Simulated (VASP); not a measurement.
VASP runs on CoPt (L1_0) share one base input (PBE GGA, plane waves, VASP's PBE PAW potentials (set 64)) and change the settings named in each case.

File KPOINTS:
```
Automatic mesh
0
Gamma
12 12 9
0 0 0
```

### INCAR
```
SYSTEM = CoPt
PREC = Accurate; ENCUT = 400; LREAL = .FALSE.
LASPH = .TRUE.
EDIFF = 1E-6; NELM = 100; ALGO = Normal
LMAXMIX = 6
ISMEAR = 1; SIGMA = 0.1
GGA = PE
MAGMOM = 2.0 0.0
ISPIN = 2
ISIF = 2
LWAVE = .FALSE.; LCHARG = .FALSE.; LORBIT = 10
```

### POSCAR
```
CoPt
1.0
  2.6900000000   0.0000000000   0.0000000000
  0.0000000000   2.6900000000   0.0000000000
  0.0000000000   0.0000000000   3.7000000000
Co Pt
1 1
direct
  0.0000000000   0.0000000000   0.0000000000
  0.5000000000   0.5000000000   0.5000000000
```

POTCAR, in this order: Co Pt (PBE.64 set). Program: vasp_std.

| change | E(σ→0) (eV/atom) | pressure (GPa) | moment (μB) | −TS (eV) |
|---|---|---|---|---|
| base run | -6.6535 | 1.45 | 2.27 | -0.0008 |
| ISPIN = 1, the spin start removed | -6.4873 | -6.05 | - | -0.0005 |
| MAGMOM = 0 0 | -6.4873 | -6.06 | 0.00 | -0.0005 |
| MAGMOM = 0.4 0.0 | -6.6535 | 1.43 | 2.27 | -0.0008 |
| MAGMOM = 4.0 0.0 | -6.6535 | 1.46 | 2.27 | -0.0008 |
| NUPDOWN = 0 | -6.4873 | -6.07 | 0.00 | -0.0005 |
| NUPDOWN = 1 | (withheld) | (withheld) | 1.00 | (withheld) |
| NUPDOWN = 2 | (withheld) | (withheld) | 2.00 | (withheld) |

Task: Complete the blanks.

Result: 
- NUPDOWN = 2, E(σ→0) (eV/atom): -6.6430
- NUPDOWN = 2, pressure (GPa): 0.08
- NUPDOWN = 2, −TS (eV): -0.0004
- NUPDOWN = 1, E(σ→0) (eV/atom): -6.5461
- NUPDOWN = 1, pressure (GPa): -4.65
- NUPDOWN = 1, −TS (eV): 0.0008

Unless said otherwise, spin-orbit coupling is left out, though it shifts the bands of the heavy elements here.

Left out are runs that ran out of time, are held back, or changed the cell or the kind of run, fixed moments of cells without a moment, rows past the twelfth, gaps on odd meshes, pressures of charged cells and columns that move by less than the noise.

The compound is CoPt in the L1_0 structure. The cell was not relaxed at this level.
